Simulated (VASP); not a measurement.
All values below come from PBE GGA, VASP's PBE PAW potentials (set 64) (plane waves; VASP).

Gaps are without spin-orbit coupling.

| Property | Result |
|---|---|
| volume per atom | 19.32 Å³/atom |
| band gap (over mesh and band path) | 1.34 eV |
| smallest direct gap (over mesh and band path) | 1.34 eV |

Which relaxed crystal gives these values?
(A) ZnSiP2, I-42d (122)
(B) AgBr, Fm-3m (225)
(C) MgI2, P-3m1 (164)
(D) Te, P3_121 (152)

A, ZnSiP2, I-42d (122)
